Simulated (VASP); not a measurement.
These are LDA (Ceperley-Alder, Perdew-Zunger), VASP's LDA PAW potentials (set 64) (plane waves; VASP 6.6.1) values and carry that method's errors.

VASP ran on this input.

**POSCAR**
```
Li2O
1.0
  0.0000000000   2.1301835843   2.1301835843
  2.1301835843   0.0000000000   2.1301835843
  2.1301835843   2.1301835843   0.0000000000
Li O
2 1
direct
  0.2500000000   0.2500000000   0.2500000000
  0.7500000000   0.7500000000   0.7500000000
  0.0000000000   0.0000000000   0.0000000000
```

INCAR:
```
# general
SYSTEM =Li2O
PREC   =Accurate
ENCUT  =620
LREAL  =.FALSE.
LASPH  =.TRUE.

# electronic loop
EDIFF  =1E-6
NELM   =100
ALGO   =Normal

# smearing
ISMEAR =0
SIGMA  =0.05

# ions
IBRION =2
NSW    =40
ISIF   =3
EDIFFG =-0.02
PSTRESS=300

# output
LWAVE  =.FALSE.
LCHARG =.FALSE.
```

**KPOINTS**
```
Automatic mesh
0
Gamma
9 9 9
0 0 0
```

POTCAR, in this order: Li_sv O (LDA.64 set). Program: vasp_std.

Energy and stress use the plane-wave basis of the starting cell.

Task: What does the run give for the energy per atom (σ→0), volume per atom?

Result: 
```yaml
energy per atom (σ→0): -495.2 kJ/mol of atoms
volume_per_atom: 6.11 Å^3/atom
```

File OSZICAR:
```
...
   2 F= -.11966449E+02 E0= -.11966449E+02  d E =-.321810E-01
       N       E                     dE             d eps       ncg     rms          rms(c)
DAV:   1    -0.153978764610E+02   -0.15377E-01   -0.20556E-02   724   0.147E+00    0.245E-01
DAV:   2    -0.153969581572E+02    0.91830E-03   -0.51092E-03   726   0.606E-01    0.730E-02
DAV:   3    -0.153969200006E+02    0.38157E-04   -0.84803E-05   878   0.107E-01    0.430E-02
DAV:   4    -0.153969021384E+02    0.17862E-04   -0.41090E-05  1222   0.533E-02    0.554E-03
DAV:   5    -0.153969019562E+02    0.18217E-06   -0.19025E-06   654   0.178E-02
   3 F= -.11966652E+02 E0= -.11966652E+02  d E =-.323839E-01
```

The compound is Li2O in the antifluorite structure. This run relaxes it under an external pressure of 30 GPa. Symmetry was kept, so distortions that lower it aren't found.
